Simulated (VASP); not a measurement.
Level of theory: exact exchange on PBE orbitals, VASP's PBE PAW potentials (set 64) (plane waves; VASP).

VASP input:

### INCAR
```
AEXX = 1.0
AGGAC = 0.0
ALDAC = 0.0
ALGO = Eigenval
EDIFF = 1E-8
ENCUT = 500
GGA = PE
ISMEAR = 0
ISYM = 3
LASPH = .TRUE.
LCHARG = .FALSE.
LHFCALC = .TRUE.
LREAL = .FALSE.
LWAVE = .FALSE.
NELM = 1
PREC = Normal
PRECFOCK = Normal
SIGMA = 0.01
SYSTEM = CaO
```

File POSCAR:
```
CaO
1
    0.0000000000     2.4366480000     2.4366480000
    2.4366480000     0.0000000000     2.4366480000
    2.4366480000     2.4366480000     0.0000000000
Ca O
1 1
Direct
  0.0000000000   0.0000000000   0.0000000000
  0.5000000000   0.5000000000   0.5000000000
```

### KPOINTS
```
Automatic mesh
0
G
 4 4 4
```

POTCAR, in this order: Ca_sv_GW O_GW_new (PBE.64 set). Program: vasp_std. Read from the step before: WAVECAR.

What VASP printed:

File OUTCAR:
```
 ion  position               nearest neighbor table
   1  0.000  0.000  0.000-   2 2.44   2 2.44   2 2.44   2 2.44   2 2.44   2 2.44
   2  0.500  0.500  0.500-   1 2.44   1 2.44   1 2.44   1 2.44   1 2.44   1 2.44
  LATTYP: Found a face centered cubic cell.
 ALAT       =     4.8732960000
 Subroutine PRICEL returns:
 Original cell was already a primitive cell.
 Subroutine GETGRP returns: Found 48 space group operations
The static configuration has the point symmetry O_h .
The dynamic configuration has the point symmetry O_h .
 Subroutine INISYM returns: Found 48 space group operations
 Subroutine IBZKPT returns following result:
 Found      8 irreducible k-points:

 Following reciprocal coordinates:
            Coordinates               Weight
  0.000000  0.000000  0.000000      1.000000
  0.250000  0.000000  0.000000      8.000000
  0.500000  0.000000  0.000000      4.000000
  0.250000  0.250000  0.000000      6.000000
  0.500000  0.250000  0.000000     24.000000
 -0.250000  0.250000  0.000000     12.000000
  0.500000  0.500000  0.000000      3.000000
 -0.250000  0.500000  0.250000      6.000000
 Subroutine IBZKPT_HF returns following result:
...
```

**OSZICAR**
```
       N       E                     dE             d eps       ncg     rms          rms(c)
EIG:   1    -0.321455072227E+02   -0.32146E+02    0.00000E+00     0   0.000E+00
   1 F= -.32145507E+02 E0= -.32145507E+02  d E =-.787576E-37
```

File OUTCAR:
```
------------------------ aborting loop because EDIFF is reached ----------------------------------------
  volume of cell :       28.93
      direct lattice vectors                 reciprocal lattice vectors
     0.000000000  2.436648000  2.436648000    -0.205199930  0.205199930  0.205199930
     2.436648000  0.000000000  2.436648000     0.205199930 -0.205199930  0.205199930
     2.436648000  2.436648000  0.000000000     0.205199930  0.205199930 -0.205199930
  FREE ENERGIE OF THE ION-ELECTRON SYSTEM (eV)
  ---------------------------------------------------
  free  energy   TOTEN  =       -32.1455072227 eV

  energy  without entropy=      -32.1455072227  energy(sigma->0) =      -32.14550722

  exchange ACFDT corr.  =         0.00000000  see jH, gK, PRB 81, 115126
```
(Selected blocks of OUTCAR.)

The energy is the Hartree–Fock expression on fixed PBE orbitals and holds no correlation energy.

The compound is CaO in the rock salt structure. This cell is one point of a volume scan, at 1.04 of the reference volume. The k-mesh is coarse (spacing up to 0.56 per Å, 2π included), so the numbers may not be converged in it.
